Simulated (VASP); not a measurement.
# Cs2PdI6 (Fm-3m) in VASP: single point with r2SCAN

Aim: the single point of Cs2PdI6 with r2SCAN.

All numbers are computed with VASP 6.6.1; they aren't measurements. Logs are shortened: lines on timing, memory, paths and dates and some standing lists are left out, and cuts for length are marked.

## (1) The cell of the first run

Symmetry: Fm-3m, No. 225, cubic system. Conventional cell: a = 11.513 Å, b = 11.513 Å, c = 11.513 Å, α = 90.00°, β = 90.00°, γ = 90.00°. Within 3.6 Å of I (site symmetry 4mm) lie 1 Pd at 2.71 Å. Within 3.6 Å of Pd (site symmetry m-3m) lie 6 I at 2.71 Å. Within 5.3 Å of Cs (site symmetry -43m) lie 12 I at 4.07 Å and 4 Pd at 4.99 Å.

## (2) Single point, r2SCAN

POSCAR

```
Cs2PdI6
1.0
    0.0000000000      5.7563348317      5.7563348317
    5.7563348317      0.0000000000      5.7563348317
    5.7563348317      5.7563348317      0.0000000000
I Pd Cs
6 1 2
Direct
    0.7643369231      0.2356630769      0.2356630769
    0.2356630769      0.7643369231      0.2356630769
    0.2356630769      0.7643369231      0.7643369231
    0.7643369231      0.2356630769      0.7643369231
    0.2356630769      0.2356630769      0.7643369231
    0.7643369231      0.7643369231      0.2356630769
    0.0000000000      0.0000000000      0.0000000000
    0.2500000000      0.2500000000      0.2500000000
    0.7500000000      0.7500000000      0.7500000000
```

INCAR.step1

```
  ALGO = Normal
  EDIFF = 1E-4
  ENCUT = 520
  GGA = PE
  ISMEAR = 1
  LASPH = T
  LCHARG = F
  LREAL = F
  LWAVE = T
  NBANDS = 45
  NELM = 60
  PREC = Accurate
  SIGMA = 0.0312
```

INCAR.step2

```
  ALGO = Normal
  EDIFF = 1E-6
  ENCUT = 520
  ISIF = 2
  ISMEAR = 1
  ISTART = 1
  LASPH = T
  LCHARG = T
  LELF = T
  LMIXTAU = T
  LREAL = F
  LVHAR = T
  LWAVE = F
  METAGGA = R2SCAN
  NBANDS = 45
  NELM = 60
  PREC = Accurate
  SIGMA = 0.0312
```

KPOINTS

```
k-points
0
Gamma
  4 4 4
```

Potentials or basis: VASP PAW PBE potentials, release 64 (I, Pd, Cs_sv).

Command:

```bash
$ cat potpaw_PBE.64/I/POTCAR potpaw_PBE.64/Pd/POTCAR potpaw_PBE.64/Cs_sv/POTCAR > POTCAR
$ cp INCAR.step1 INCAR
$ mpirun -np 1 vasp_std > vasp.out
$ cp INCAR.step2 INCAR
$ mpirun -np 1 vasp_std > vasp.out
```

OUTCAR:

```text
EDIFF = 1E-6
   ENCUT = 520
   ISIF = 2
   ISMEAR = 1
   ISTART = 1
   LASPH = T
   LREAL = F
   METAGGA = R2SCAN
   NELM = 60
   PREC = Accurate

 ion  position               nearest neighbor table
   1  0.764  0.236  0.236-   7 2.71
   2  0.236  0.764  0.236-   7 2.71
   3  0.236  0.764  0.764-   7 2.71
   4  0.764  0.236  0.764-   7 2.71
   5  0.236  0.236  0.764-   7 2.71
   6  0.764  0.764  0.236-   7 2.71
   7  0.000  0.000  0.000-   1 2.71   2 2.71   3 2.71   4 2.71   5 2.71   6 2.71
   8  0.250  0.250  0.250-
   9  0.750  0.750  0.750-

  LATTYP: Found a face centered cubic cell.
 ALAT       =    11.5126696634

  Lattice vectors:

 A1 = (   0.0000000000,   5.7563348317,   5.7563348317)
 A2 = (   5.7563348317,   0.0000000000,   5.7563348317)
 A3 = (   5.7563348317,   5.7563348317,   0.0000000000)

Analysis of symmetry for initial positions (statically):
=====================================================================
 Subroutine PRICEL returns:
 Original cell was already a primitive cell.

 Routine SETGRP: Setting up the symmetry group for a
 face centered cubic supercell.

 Subroutine GETGRP returns: Found 48 space group operations
 (whereof 48 operations were pure point group operations)
 out of a pool of 48 trial point group operations.

The static configuration has the point symmetry O_h .

Analysis of symmetry for dynamics (positions and initial velocities):
=====================================================================
 Subroutine PRICEL returns:
 Original cell was already a primitive cell.

 Routine SETGRP: Setting up the symmetry group for a
 face centered cubic supercell.

 Subroutine GETGRP returns: Found 48 space group operations
 (whereof 48 operations were pure point group operations)
 out of a pool of 48 trial point group operations.

The dynamic configuration has the point symmetry O_h .

 Subroutine INISYM returns: Found 48 space group operations
 (whereof 48 operations are pure point group operations),
 and found     1 'primitive' translations

----------------------------------------------------------------------------------------

                                     Primitive cell

  volume of cell :     381.4768

  direct lattice vectors                    reciprocal lattice vectors
     0.000000000  5.756334832  5.756334832    -0.086860826  0.086860826  0.086860826
     5.756334832  0.000000000  5.756334832     0.086860826 -0.086860826  0.086860826
     5.756334832  5.756334832  0.000000000     0.086860826  0.086860826 -0.086860826

  length of vectors
     8.140686789  8.140686789  8.140686789     0.150447364  0.150447364  0.150447364

  position of ions in fractional coordinates (direct lattice)
     0.764336923  0.235663077  0.235663077
     0.235663077  0.764336923  0.235663077
     0.235663077  0.764336923  0.764336923
     0.764336923  0.235663077  0.764336923
     0.235663077  0.235663077  0.764336923
     0.764336923  0.764336923  0.235663077
     0.000000000  0.000000000  0.000000000
     0.250000000  0.250000000  0.250000000
     0.750000000  0.750000000  0.750000000

  ion indices of the primitive-cell ions
   primitive index   ion index
                 1           1
                 2           2
                 3           3
                 4           4
                 5           5
                 6           6
                 7           7
                 8           8
                 9           9

----------------------------------------------------------------------------------------

 KPOINTS: k-points

Automatic generation of k-mesh.
 Grid dimensions read from file:
 generate k-points for:    4    4    4

 Generating k-lattice:

  Cartesian coordinates                     Fractional coordinates (reciprocal lattice)
    -0.021715207  0.021715207  0.021715207     0.250000000  0.000000000  0.000000000
     0.021715207 -0.021715207  0.021715207     0.000000000  0.250000000  0.000000000
     0.021715207  0.021715207 -0.021715207     0.000000000  0.000000000  0.250000000

  Length of vectors
     0.037611841  0.037611841  0.037611841

  Shift w.r.t. Gamma in fractional coordinates (k-lattice)
     0.000000000  0.000000000  0.000000000

 Subroutine IBZKPT returns following result:
 ===========================================

 Found      8 irreducible k-points:

 Following reciprocal coordinates:
            Coordinates               Weight
  0.000000  0.000000  0.000000      1.000000
  0.250000  0.000000  0.000000      8.000000
  0.500000  0.000000  0.000000      4.000000
  0.250000  0.250000  0.000000      6.000000
  0.500000  0.250000  0.000000     24.000000
 -0.250000  0.250000  0.000000     12.000000
  0.500000  0.500000  0.000000      3.000000
 -0.250000  0.500000  0.250000      6.000000
   k-points           NKPTS =      8   k-points in BZ     NKDIM =      8   number of bands    NBANDS=     45
   number of dos      NEDOS =    301   number of ions     NIONS =      9
   total plane-waves  NPLWV = 262144
   dimension x,y,z NGX =    64 NGY =   64 NGZ =   64
   dimension x,y,z NGXF=   128 NGYF=  128 NGZF=  128
   ions per type =               6   1   2
   NGX,Y,Z   is equivalent  to a cutoff of  13.07, 13.07, 13.07 a.u.
   NGXF,Y,Z  is equivalent  to a cutoff of  26.14, 26.14, 26.14 a.u.
 SYSTEM =  unknown system
   PREC   = accura    normal or accurate (medium, high low for compatibility)
   ISTART =      1    job   : 0-new  1-cont  2-samecut
   ICHARG =      0    charge: 1-file 2-atom 10-const
   ISPIN  =      1    spin polarized calculation?
   LNONCOLLINEAR =      F non collinear calculations
   LSORBIT =      F    spin-orbit coupling
   LASPH  =      T    aspherical Exc in radial PAW
   ENCUT  =  520.0 eV  38.22 Ry    6.18 a.u.  15.14 15.14 15.14*2*pi/ulx,y,z
   NELM   =     60;   NELMIN=  2; NELMDL=  0     # of ELM steps
   EDIFF  = 0.1E-05   stopping-criterion for ELM
   LREAL  =      F    real-space projection
   EDIFFG = 0.1E-04   stopping-criterion for IOM
   NSW    =      0    number of steps for IOM
   IBRION =     -1    ionic relax: 0-MD 1-quasi-New 2-CG
   NFREE  =      0    steps in history (QN), initial steepest desc. (CG)
   ISIF   =      2    stress and relaxation
   ISYM   =      2    0-nonsym 1-usesym 2-fastsym
   POTIM  = 0.5000    time-step for ionic-motion
   TEBEG  =    0.0;   TEEND  =   0.0 temperature during run
   PSTRESS=    0.0 pullay stress
   NELECT =      70.0000    total number of electrons
   NUPDOWN=      -1.0000    fix difference up-down
   EMIN   =  10.00;   EMAX   =-10.00  energy-range for DOS
   EFERMI =   0.00;   METHOD = LEGACY
   ISMEAR =     1;   SIGMA  =   0.03  broadening in eV -4-tet -1-fermi 0-gaus
   EFERMI_NEDOS =   21; number of points for ismear=-14 and -15
   IALGO  =     38    algorithm
   IMIX   =      4    mixing-type and parameters
     AMIX     =   0.40;   BMIX     =  1.00
     AMIX_MAG =   1.60;   BMIX_MAG =  1.00
  volume/ion in A,a.u.               =      42.39       286.04
  Fermi-wavevector in a.u.,A,eV,Ry     =   0.930290  1.757992 11.775007  0.865439
  Thomas-Fermi vector in A             =   2.056662
   LORBIT       =      0    0 simple, 1 ext, 2 COOP (PROOUT), +10 PAW based schemes
   METAGGA = R2SCAN    functional components
   LHFCALC =     F    Hartree Fock is set to
   AEXX    =    0.0000 exact exchange contribution
   IVDW    =     0    specifies the selected vdW correction
   LEPSILON=     F    determine dielectric tensor
   LRPA    =     F    only Hartree local field effects (RPA)
 non-spin polarized calculation
 Methfessel and Paxton  Order N= 1 SIGMA  =   0.03
  energy-cutoff  :      520.00
  volume of cell :      381.48
 maximum number of plane-waves:     10326
 NGX is ok and might be reduce to    64
   NGX = 31   NGY = 31   NGZ = 31

 number of electron      70.0000001 magnetization

 Free energy of the ion-electron system (eV)
  ---------------------------------------------------
  ext. energy  EPLUGINS =         0.00000000
  ---------------------------------------------------
  free energy    TOTEN  =      -228.79065250 eV

  energy without entropy =     -228.79103823  energy(sigma->0) =     -228.79078107

 E-fermi :   1.6632     XC(G=0):  -8.3986

 val. band max:        1.6450243526   @ k =   0.0000   0.0000   0.0000
 cond. band min:       1.8212640571   @ k =   0.5000   0.5000   0.0000
 fundamental gap:      0.1762397045
 Fermi energy:         1.6632140667

 k-point     1 :       0.0000    0.0000    0.0000
  band No.  band energies     occupation
      1     -19.3039      2.00000
      2     -19.2987      2.00000
      3     -10.9278      2.00000
      4     -10.2228      2.00000
      5     -10.2228      2.00000
      6     -10.2228      2.00000
[... 37 lines left out ...]
     44       7.5780      0.00000
     45       7.5781      0.00000

 k-point     2 :       0.2500    0.0000    0.0000
  band No.  band energies     occupation
      1     -19.3030      2.00000
      2     -19.2994      2.00000
      3     -10.8851      2.00000
      4     -10.2987      2.00000
      5     -10.2020      2.00000
      6     -10.2020      2.00000
[... 37 lines left out ...]
     44       7.9853      0.00000
     45       8.0195      0.00000

 k-point     3 :       0.5000    0.0000    0.0000
  band No.  band energies     occupation
      1     -19.3011      2.00000
      2     -19.3011      2.00000
      3     -10.8291      2.00000
      4     -10.3868      2.00000
      5     -10.1654      2.00000
      6     -10.1654      2.00000
[... 229 lines left out ...]
     44       8.8874      0.00000
     45       8.9484      0.00000

 k-point     8 :      -0.2500    0.5000    0.2500
  band No.  band energies     occupation
      1     -19.3010      2.00000
      2     -19.3010      2.00000
      3     -10.7988      2.00000
      4     -10.3319      2.00000
      5     -10.2435      2.00000
      6     -10.2435      2.00000
[... 37 lines left out ...]
     44       8.4153      0.00000
     45       8.7986      0.00000

------------------------ aborting loop because EDIFF is reached ----------------------------------------

  FORCE on cell =-STRESS in cart. coord.  units (eV):
  Direction    XX          YY          ZZ          XY          YZ          ZX
  --------------------------------------------------------------------------------------
  -------------------------------------------------------------------------------------
  Total        0.0656273      0.0656273      0.0656273      0.0000000      0.0000000      0.0000000
  in kB        0.2756303      0.2756303      0.2756303      0.0000000      0.0000000      0.0000000
  external PRESSURE =       0.2756303 kB  Pullay stress =       0.0000000 kB

 VOLUME and BASIS-vectors are now :
 -----------------------------------------------------------------------------
  energy-cutoff  :      520.00
  volume of cell :      381.48
      direct lattice vectors                 reciprocal lattice vectors
     0.000000000  5.756334832  5.756334832    -0.086860826  0.086860826  0.086860826
     5.756334832  0.000000000  5.756334832     0.086860826 -0.086860826  0.086860826
     5.756334832  5.756334832  0.000000000     0.086860826  0.086860826 -0.086860826

 POSITION                                       TOTAL-FORCE (eV/Angst)
 -----------------------------------------------------------------------------------
      2.71311      5.75633      5.75633        -0.000132      0.000000     -0.000000
      5.75633      2.71311      5.75633        -0.000000     -0.000132     -0.000000
      8.79956      5.75633      5.75633         0.000132      0.000000     -0.000000
      5.75633      8.79956      5.75633        -0.000000      0.000132     -0.000000
      5.75633      5.75633      2.71311        -0.000000      0.000000     -0.000132
      5.75633      5.75633      8.79956        -0.000000      0.000000      0.000132
      0.00000      0.00000      0.00000        -0.000000      0.000000     -0.000000
      2.87817      2.87817      2.87817        -0.000000      0.000000     -0.000000
      8.63450      8.63450      8.63450        -0.000000     -0.000000     -0.000000
 -----------------------------------------------------------------------------------
    total drift:                                0.000000      0.000000      0.000000

  FREE ENERGIE OF THE ION-ELECTRON SYSTEM (eV)
  ---------------------------------------------------
  free  energy   TOTEN  =      -228.7906524983 eV

  energy  without entropy=     -228.7910382267  energy(sigma->0) =     -228.79078107
```

It took 16 min on 1 thread of Intel Xeon 8259CL, shared host; peak memory 0.67 GiB.

Results:

| Item | Value |
| --- | --- |
| Free energy | -228.7907 eV |
| Pressure | 0.0 GPa |
| Band gap on the k mesh | 0.18 eV (least direct gap 0.21 eV) |

Levels at points of the mesh, in eV from the valence-band top:
```tsv
k point	band 33	band 34	band 35	band 36	band 37	band 38
(0.00, 0.00, 0.00)	0.00	0.00	0.00	1.27	1.27	4.21
(0.50, 0.00, 0.00)	-0.41	-0.41	-0.34	0.98	0.98	5.34
(0.50, 0.50, 0.00)	-0.61	-0.61	-0.03	0.18	1.25	5.83
```

Caveat: the PAW data sets were made with another functional, which shifts forces and pressure a little; spin-orbit coupling is left out, which moves the levels of the heavy elements.
